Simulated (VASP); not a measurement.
OSZICAR of a VASP run on Sr (fcc):

### OSZICAR
```
       N       E                     dE             d eps       ncg     rms          rms(c)
DAV:   1     0.382173170679E+02    0.38217E+02   -0.49379E+03   630   0.970E+02
DAV:   2    -0.452792809125E+00   -0.38670E+02   -0.38475E+02   702   0.173E+02
DAV:   3    -0.184098832210E+01   -0.13882E+01   -0.13856E+01   905   0.281E+01
DAV:   4    -0.190214475527E+01   -0.61156E-01   -0.61127E-01   953   0.498E+00
DAV:   5    -0.190276973195E+01   -0.62498E-03   -0.62456E-03   916   0.408E-01    0.123E+01
DAV:   6    -0.189799802895E+01    0.47717E-02   -0.57007E-03   797   0.108E+00    0.697E+00
DAV:   7    -0.189491790757E+01    0.30801E-02   -0.98935E-03   754   0.137E+00    0.260E-01
DAV:   8    -0.189491424512E+01    0.36624E-05   -0.15537E-03  1000   0.249E-01    0.105E-01
DAV:   9    -0.189492699202E+01   -0.12747E-04   -0.17815E-05   879   0.415E-02    0.362E-02
DAV:  10    -0.189493311234E+01   -0.61203E-05   -0.10186E-05   850   0.403E-02    0.201E-02
DAV:  11    -0.189493347404E+01   -0.36169E-06   -0.48609E-07   873   0.896E-03    0.533E-03
DAV:  12    -0.189493347188E+01    0.21563E-08   -0.42582E-08   387   0.167E-03
   1 F= -.18949335E+01 E0= -.18949335E+01  d E =0.000000E+00
```

### Question
Which electronic solver shows in the log?

### Answer
It is blocked Davidson (ALGO = Normal, or the opening steps of other solvers). The INCAR had ALGO = Normal.

### Question
Can the final energy be trusted as converged?

### Answer
The run converged. It stopped with EDIFF = 1E-7, NELM = 100 (LDA (Ceperley-Alder, Perdew-Zunger), plane waves, VASP's LDA PAW potentials (set 64)).

The compound is Sr in the fcc structure. It was relaxed first, which changed the volume by -14 %.
